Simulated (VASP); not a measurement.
# InBiO4 (P2/c) in VASP: relaxation of cell and atoms with PBE

Aim: the relaxation of cell and atoms of InBiO4 with PBE.

Everything below comes from runs of VASP 6.6.1. Logs are shortened: lines on timing, memory, paths and dates and some standing lists are left out, and cuts for length are marked.

### Step 1. The crystal as given

Symmetry: P2/c, No. 13, monoclinic system. Conventional cell: a = 5.180 Å, b = 6.180 Å, c = 5.510 Å, α = 90.00°, β = 91.20°, γ = 90.00°. In (site symmetry 2) has 6 O at 2.17 to 2.39 Å as nearest neighbours. Bi (site symmetry 2) has 4 O at 1.99 to 2.21 Å as nearest neighbours. O (site symmetry 1) is surrounded by 1 Bi at 1.99 Å. O (site symmetry 1) has 1 In at 2.17 Å and 2 Bi at 2.21 to 2.31 Å as nearest neighbours.

The cell was built by a generator and needn't be a form met in nature.

### Step 2. Relaxation of cell and atoms, PBE

The input, INCAR:

```
  PREC = Normal
  ENCUT = 520
  EDIFF = 1E-4
  ISMEAR = 0
  SIGMA = 0.15
  LREAL = Auto
  LASPH = T
  NELM = 60
  ALGO = Fast
  ISIF = 3
  LWAVE = F
  LCHARG = F
  GGA = PE
  IBRION = 2
  NSW = 24
  EDIFFG = -0.08
```

The input, KPOINTS:

```
regular mesh
0
Gamma
  3 3 3
```

The input, POSCAR:

```
InBiO4
1.0
    5.1800000000      0.0000000000      0.0000000000
    0.0000000000      6.1800000000      0.0000000000
   -0.1153927300      0.0000000000      5.5087915700
In Bi O
2 2 8
Direct
    0.5000000000      0.6800000000      0.2500000000
    0.5000000000      0.3200000000      0.7500000000
    0.0000000000      0.8200000000      0.7500000000
    0.0000000000      0.1800000000      0.2500000000
    0.2600000000      0.6200000000      0.9000000000
    0.7400000000      0.6200000000      0.6000000000
    0.2200000000      0.8900000000      0.4200000000
    0.7800000000      0.8900000000      0.0800000000
    0.7400000000      0.3800000000      0.1000000000
    0.2600000000      0.3800000000      0.4000000000
    0.7800000000      0.1100000000      0.5800000000
    0.2200000000      0.1100000000      0.9200000000
```

Potentials or basis: VASP PAW PBE potentials, release 64 (In_d, Bi_d, O).

Started as:

```console
$ cat potpaw_PBE.64/In_d/POTCAR potpaw_PBE.64/Bi_d/POTCAR potpaw_PBE.64/O/POTCAR > POTCAR
$ mpirun -np 1 vasp_std > vasp.out
```

OUTCAR:

```text
PREC = Normal
   ENCUT = 520
   EDIFF = 1E-4
   ISMEAR = 0
   LREAL = Auto
   LASPH = T
   NELM = 60
   ISIF = 3
   GGA = PE
   IBRION = 2
   NSW = 24
   EDIFFG = -0.08

 ion  position               nearest neighbor table
   1  0.500  0.680  0.250-   7 2.17   8 2.17   5 2.30   6 2.30   9 2.39  10 2.39   2 3.54   2 3.54
                             3 3.84   3 3.84   3 3.92   3 3.92
   2  0.500  0.320  0.750-  11 2.17  12 2.17   9 2.30  10 2.30   5 2.39   6 2.39   1 3.54   1 3.54
                             4 3.84   4 3.84   4 3.92   4 3.92
   3  0.000  0.820  0.750-   5 1.99   6 1.99   7 2.21   8 2.21  11 2.31  12 2.31   4 3.54   4 3.54
                             1 3.84   1 3.84   1 3.92   1 3.92
   4  0.000  0.180  0.250-   9 1.99  10 1.99  11 2.21  12 2.21   7 2.31   8 2.31   3 3.54   3 3.54
                             2 3.84   2 3.84   2 3.92   2 3.92
   5  0.260  0.620  0.900-   3 1.99   1 2.30   2 2.39
   6  0.740  0.620  0.600-   3 1.99   1 2.30   2 2.39
   7  0.220  0.890  0.420-   1 2.17   3 2.21   4 2.31
   8  0.780  0.890  0.080-   1 2.17   3 2.21   4 2.31
   9  0.740  0.380  0.100-   4 1.99   2 2.30   1 2.39
  10  0.260  0.380  0.400-   4 1.99   2 2.30   1 2.39
  11  0.780  0.110  0.580-   2 2.17   4 2.21   3 2.31
  12  0.220  0.110  0.920-   2 2.17   4 2.21   3 2.31

  LATTYP: Found a simple monoclinic cell.
 ALAT       =     5.1800000000
 B/A-ratio  =     1.1930501931
 C/A-ratio  =     1.0637065645
 COS(beta)  =    -0.0209424192

  Lattice vectors:

 A1 = (   5.1800000000,   0.0000000000,   0.0000000000)
 A2 = (   0.0000000000,   6.1800000000,   0.0000000000)
 A3 = (  -0.1153927300,   0.0000000000,   5.5087915700)

Analysis of symmetry for initial positions (statically):
=====================================================================
 Subroutine PRICEL returns:
 Original cell was already a primitive cell.

 Routine SETGRP: Setting up the symmetry group for a
 simple monoclinic supercell.

 Subroutine GETGRP returns: Found  4 space group operations
 (whereof  2 operations were pure point group operations)
 out of a pool of  4 trial point group operations.

The static configuration has the point symmetry S_2 .
 The point group associated with its full space group is C_2h.

Analysis of symmetry for dynamics (positions and initial velocities):
=====================================================================
 Subroutine PRICEL returns:
 Original cell was already a primitive cell.

 Routine SETGRP: Setting up the symmetry group for a
 simple monoclinic supercell.

 Subroutine GETGRP returns: Found  4 space group operations
 (whereof  2 operations were pure point group operations)
 out of a pool of  4 trial point group operations.

The dynamic configuration has the point symmetry S_2 .
 The point group associated with its full space group is C_2h.

 Subroutine INISYM returns: Found  4 space group operations
 (whereof  2 operations are pure point group operations),
 and found     1 'primitive' translations

----------------------------------------------------------------------------------------

                                     Primitive cell

  volume of cell :     176.3496

  direct lattice vectors                    reciprocal lattice vectors
     5.180000000  0.000000000  0.000000000     0.193050193  0.000000000  0.004043825
     0.000000000  6.180000000  0.000000000     0.000000000  0.161812298  0.000000000
    -0.115392730  0.000000000  5.508791570     0.000000000  0.000000000  0.181528015

  length of vectors
     5.180000000  6.180000000  5.510000004     0.193092541  0.161812298  0.181528015

  position of ions in fractional coordinates (direct lattice)
     0.500000000  0.680000000  0.250000000
     0.500000000  0.320000000  0.750000000
     0.000000000  0.820000000  0.750000000
     0.000000000  0.180000000  0.250000000
     0.260000000  0.620000000  0.900000000
     0.740000000  0.620000000  0.600000000
     0.220000000  0.890000000  0.420000000
     0.780000000  0.890000000  0.080000000
     0.740000000  0.380000000  0.100000000
     0.260000000  0.380000000  0.400000000
     0.780000000  0.110000000  0.580000000
     0.220000000  0.110000000  0.920000000

  ion indices of the primitive-cell ions
   primitive index   ion index
                 1           1
                 2           2
                 3           3
                 4           4
                 5           5
                 6           6
                 7           7
                 8           8
                 9           9
                10          10
                11          11
                12          12

----------------------------------------------------------------------------------------

 KPOINTS: regular mesh

Automatic generation of k-mesh.
 Grid dimensions read from file:
 generate k-points for:    3    3    3

 Generating k-lattice:

  Cartesian coordinates                     Fractional coordinates (reciprocal lattice)
     0.064350064  0.000000000  0.001347942     0.333333333  0.000000000  0.000000000
     0.000000000  0.053937433  0.000000000     0.000000000  0.333333333  0.000000000
     0.000000000  0.000000000  0.060509338     0.000000000  0.000000000  0.333333333

  Length of vectors
     0.064364180  0.053937433  0.060509338

  Shift w.r.t. Gamma in fractional coordinates (k-lattice)
     0.000000000  0.000000000  0.000000000

 Subroutine IBZKPT returns following result:
 ===========================================

 Found     10 irreducible k-points:

 Following reciprocal coordinates:
            Coordinates               Weight
  0.000000  0.000000  0.000000      1.000000
  0.333333  0.000000 -0.000000      2.000000
  0.000000  0.333333  0.000000      2.000000
  0.333333  0.333333 -0.000000      4.000000
  0.000000  0.000000  0.333333      2.000000
  0.333333  0.000000  0.333333      2.000000
 -0.333333  0.000000  0.333333      2.000000
  0.000000  0.333333  0.333333      4.000000
  0.333333  0.333333  0.333333      4.000000
 -0.333333  0.333333  0.333333      4.000000
   k-points           NKPTS =     10   k-points in BZ     NKDIM =     10   number of bands    NBANDS=     62
   number of dos      NEDOS =    301   number of ions     NIONS =     12
   total plane-waves  NPLWV =  34560
   dimension x,y,z NGX =    30 NGY =   36 NGZ =   32
   dimension x,y,z NGXF=    60 NGYF=   72 NGZF=   64
   ions per type =               2   2   8
   NGX,Y,Z   is equivalent  to a cutoff of   9.63,  9.68,  9.65 a.u.
   NGXF,Y,Z  is equivalent  to a cutoff of  19.26, 19.37, 19.31 a.u.
 SYSTEM =  unknown system
   PREC   = normal    normal or accurate (medium, high low for compatibility)
   ISTART =      0    job   : 0-new  1-cont  2-samecut
   ICHARG =      2    charge: 1-file 2-atom 10-const
   ISPIN  =      1    spin polarized calculation?
   LNONCOLLINEAR =      F non collinear calculations
   LSORBIT =      F    spin-orbit coupling
   LASPH  =      T    aspherical Exc in radial PAW
   ENCUT  =  520.0 eV  38.22 Ry    6.18 a.u.   9.63 11.49 10.24*2*pi/ulx,y,z
   NELM   =     60;   NELMIN=  2; NELMDL= -5     # of ELM steps
   EDIFF  = 0.1E-03   stopping-criterion for ELM
   LREAL  =      T    real-space projection
   EDIFFG = -.8E-01   stopping-criterion for IOM
   NSW    =     24    number of steps for IOM
   IBRION =      2    ionic relax: 0-MD 1-quasi-New 2-CG
   NFREE  =      1    steps in history (QN), initial steepest desc. (CG)
   ISIF   =      3    stress and relaxation
   ISYM   =      2    0-nonsym 1-usesym 2-fastsym
   POTIM  = 0.5000    time-step for ionic-motion
   TEBEG  =    0.0;   TEEND  =   0.0 temperature during run
   PSTRESS=    0.0 pullay stress
   NELECT =     104.0000    total number of electrons
   NUPDOWN=      -1.0000    fix difference up-down
   EMIN   =  10.00;   EMAX   =-10.00  energy-range for DOS
   EFERMI =   0.00;   METHOD = LEGACY
   ISMEAR =     0;   SIGMA  =   0.15  broadening in eV -4-tet -1-fermi 0-gaus
   EFERMI_NEDOS =   21; number of points for ismear=-14 and -15
   IALGO  =     68    algorithm
   IMIX   =      4    mixing-type and parameters
     AMIX     =   0.40;   BMIX     =  1.00
     AMIX_MAG =   1.60;   BMIX_MAG =  1.00
  volume/ion in A,a.u.               =      14.70        99.17
  Fermi-wavevector in a.u.,A,eV,Ry     =   1.372865  2.594338 25.643684  1.884758
  Thomas-Fermi vector in A             =   2.498433
   LORBIT       =      0    0 simple, 1 ext, 2 COOP (PROOUT), +10 PAW based schemes
   GGA     = PE    functional components
   LHFCALC =     F    Hartree Fock is set to
   AEXX    =    0.0000 exact exchange contribution
   IVDW    =     0    specifies the selected vdW correction
   LEPSILON=     F    determine dielectric tensor
   LRPA    =     F    only Hartree local field effects (RPA)
 conjugate gradient relaxation of ions
 non-spin polarized calculation
 RMM-DIIS sequential band-by-band and
 Gauss-broadening in eV      SIGMA  =   0.15
  energy-cutoff  :      520.00
  volume of cell :      176.35
 maximum number of plane-waves:      4763
   NGX = 19   NGY = 23   NGZ = 21

--------------------------------------- Ionic step        1  -------------------------------------------

 number of electron     103.9999822 magnetization

 Free energy of the ion-electron system (eV)
  ---------------------------------------------------
  ext. energy  EPLUGINS =         0.00000000
  ---------------------------------------------------
  free energy    TOTEN  =       -64.95663684 eV

  energy without entropy =      -64.93949378  energy(sigma->0) =      -64.94806531

------------------------ aborting loop because EDIFF is reached ----------------------------------------

  FORCE on cell =-STRESS in cart. coord.  units (eV):
  Direction    XX          YY          ZZ          XY          YZ          ZX
  --------------------------------------------------------------------------------------
  -------------------------------------------------------------------------------------
  Total       -4.9928809     -5.3298189     -6.6570490      0.0000000      0.0000000      2.3650039
  in kB      -45.3614794    -48.4226392    -60.4808327      0.0000000      0.0000000     21.4866082
  external PRESSURE =     -51.4216504 kB  Pullay stress =       0.0000000 kB
[... 119 lines left out ...]
  FREE ENERGIE OF THE ION-ELECTRON SYSTEM (eV)
  ---------------------------------------------------
  free  energy   TOTEN  =       -65.6980311649 eV

  energy  without entropy=      -65.6821457268  energy(sigma->0) =      -65.69008845

[... ionic steps 4 to 9 ...]

--------------------------------------- Ionic step       10  -------------------------------------------

 number of electron     104.0000070 magnetization

------------------------ aborting loop because EDIFF is reached ----------------------------------------
[... 87 lines left out ...]
--------------------------------------- Ionic step       12  -------------------------------------------

 number of electron     104.0000029 magnetization

 Free energy of the ion-electron system (eV)
  ---------------------------------------------------
  ext. energy  EPLUGINS =         0.00000000
  ---------------------------------------------------
  free energy    TOTEN  =       -65.93932542 eV

  energy without entropy =      -65.92237828  energy(sigma->0) =      -65.93085185

 E-fermi :   4.5435     XC(G=0): -10.6687

 val. band max:        4.4016790048   @ k =   0.0000   0.0000   0.0000
 cond. band min:       5.4683378416   @ k =   0.0000   0.3333   0.0000
 fundamental gap:      1.0666588367
 Fermi energy:         4.5435408050

 k-point     1 :       0.0000    0.0000    0.0000
  band No.  band energies     occupation
      1     -17.7051      2.00000
      2     -17.6592      2.00000
      3     -17.6025      2.00000
      4     -17.4689      2.00000
      5     -17.3299      2.00000
      6     -17.2730      2.00000
[... 678 lines left out ...]
  FREE ENERGIE OF THE ION-ELECTRON SYSTEM (eV)
  ---------------------------------------------------
  free  energy   TOTEN  =       -65.9393254210 eV

  energy  without entropy=      -65.9223782843  energy(sigma->0) =      -65.93085185

 reached required accuracy - stopping structural energy minimisation
```

Run time: 7.8 min. Hardware: 1 thread of Intel Xeon Platinum 8259CL at 2.50GHz (Skylake/Cascade Lake), shared host; peak memory 0.23 GiB.

Results:

```
Free energy                            : -65.9393 eV
Relaxed volume                         : 13.71 Å³/atom
Relaxed cell                           : a = 4.983 Å, b = 5.980 Å, c = 5.525 Å, α = 90.00°, β = 91.55°, γ = 90.00°
Space group after relaxing (to 0.05 Å) : P2/c (No. 13)
Energy gained by relaxing              : 81.9 meV/atom
Ionic steps                            : 12
Pressure after relaxing                : 0.1 GPa
Largest force after relaxing           : 0.055 eV/Å
Band gap on the k mesh                 : none (metal or under the smearing width)
```

Forces in eV/Å, atoms in the order of the input:
```
In   0.000 -0.032  0.000
In   0.000  0.032  0.000
Bi   0.000  0.013  0.000
Bi   0.000 -0.013  0.000
O   -0.025 -0.049  0.000
O    0.025 -0.049  0.000
O    0.028  0.037  0.003
O   -0.028  0.037 -0.003
O    0.025  0.049  0.000
O   -0.025  0.049  0.000
O   -0.028 -0.037 -0.003
O    0.028 -0.037  0.003
```

Stress tensor (GPa, compression positive):
```
 0.32  0.00 -0.12
 0.00  0.43  0.00
-0.12  0.00 -0.59
```

The path:
| step | energy change (eV) | largest force (eV/Å) | pressure (GPa) | volume (Å³) |
| --- | --- | --- | --- | --- |
| 1 | 0.0000 | 2.3525 | -5.14 | 176.35 |
| 2 | -0.6013 | 2.2929 | 1.95 | 164.57 |
| 3 | -0.7414 | 0.9092 | -1.42 | 168.02 |
| 4 | -0.8965 | 0.2818 | 2.28 | 163.38 |
| 5 | -0.8989 | 0.2583 | 1.69 | 163.91 |
| 6 | -0.9348 | 0.2165 | -0.72 | 166.45 |
| 7 | -0.9348 | 0.2073 | -0.67 | 166.47 |
| 8 | -0.9557 | 0.1446 | -0.71 | 166.07 |
| 9 | -0.9651 | 0.2118 | -0.47 | 165.55 |
| 10 | -0.9762 | 0.1005 | 0.32 | 164.47 |
| 11 | -0.9766 | 0.1080 | 0.41 | 164.25 |
| 12 | -0.9827 | 0.0550 | 0.05 | 164.58 |

Final structure:
```
In Bi O
1.0
     4.98308    0.00000   -0.01757
     0.00000    5.98035    0.00000
    -0.12962    0.00000    5.52311
In Bi O
2 2 8
Direct
  0.50000 0.66916 0.25000
  0.50000 0.33084 0.75000
  0.00000 0.82832 0.75000
  0.00000 0.17168 0.25000
  0.26910 0.60656 0.91798
  0.73090 0.60656 0.58202
  0.22696 0.89754 0.42863
  0.77304 0.89754 0.07137
  0.73090 0.39344 0.08202
  0.26910 0.39344 0.41798
  0.77304 0.10246 0.57137
  0.22696 0.10246 0.92863
```

Levels at points of the mesh, in eV from the Fermi level:
| k point | band 50 | band 51 | band 52 | band 53 | band 54 | band 55 |
| --- | --- | --- | --- | --- | --- | --- |
| (0.00, 0.00, 0.00) | -0.44 | -0.32 | -0.29 | -0.14 | 2.63 | 5.48 |

Caveat: the k mesh is coarse (spacing up to 0.40 Å⁻¹), so the values aren't converged; spin-orbit coupling is left out, which moves the levels of the heavy elements; the relaxation stopped at a loose force limit of 0.08 eV/Å, so its end isn't a converged minimum.
